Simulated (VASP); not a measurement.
VASP runs on CoSi₂ (fluorite) share one base input (PBE GGA, plane waves, VASP's PBE PAW potentials (set 64)) and change the settings named in each case.

### POSCAR
```
CoSi2
3.7942190
  0.0000000000   0.6993729144   0.7147571081
  0.6913103856   0.0000000000   0.7147571081
  0.6913103856   0.6993729144   0.0000000000
Co Si
1 2
Direct
  0.0000000000   0.0000000000   0.0000000000
  0.2500000000   0.2500000000   0.2500000000
  0.7399360000   0.7600640000   0.7600640000
```

INCAR:
```
# general
SYSTEM =CoSi2
PREC   =Accurate
ENCUT  =400
LREAL  =.FALSE.
LASPH  =.TRUE.

# electronic loop
EDIFF  =1E-6
NELM   =100
ALGO   =Normal
LMAXMIX=4

# smearing
ISMEAR =1
SIGMA  =0.1

# functional
GGA    =PE

# ions
ISIF   =2

# output
LWAVE  =.FALSE.
LCHARG =.FALSE.
```

File KPOINTS:
```
Automatic mesh
0
Gamma
9 9 9
0 0 0
```

POTCAR, in this order: Co Si (PBE.64 set). Program: vasp_std.

| change | E(σ→0) (eV/atom) | pressure (GPa) |
|---|---|---|
| base run | -6.4208 | 3.60 |
| ENCUT = 800, POTCAR Co Si_sv_GW (PBE.64 set) | -6.4182 | 3.04 |
| ENCUT = 520, POTCAR Co Si_GW (PBE.64 set) | -6.4177 | [?] |
| ENCUT = 520, POTCAR Co_sv Si (PBE.64 set) | -6.4440 | [?] |
| ENCUT = 520, POTCAR Co_pv Si (PBE.64 set) | -6.4216 | 3.65 |
| ENCUT = 520 | -6.4207 | 3.78 |
| ENCUT = 800 | -6.4207 | 3.79 |

Problem. Complete the blanks.

Solution. 
- ENCUT = 520, POTCAR Co Si_GW (PBE.64 set), pressure (GPa): 3.90
- ENCUT = 520, POTCAR Co_sv Si (PBE.64 set), pressure (GPa): 2.75

Energies of different potentials or functionals have different zeros.

Left out are runs that ran out of time, are held back, or changed the cell or the kind of run, fixed moments of cells without a moment, rows past the twelfth, gaps on odd meshes, pressures of charged cells and columns that move by less than the noise.

The compound is CoSi2 in the fluorite structure. The cell was not relaxed at this level, it is distorted from the ideal structure. The run is not spin-polarised, so no magnetic state was tried. The electron count is odd and the run is not spin-polarised, which forces a metal.
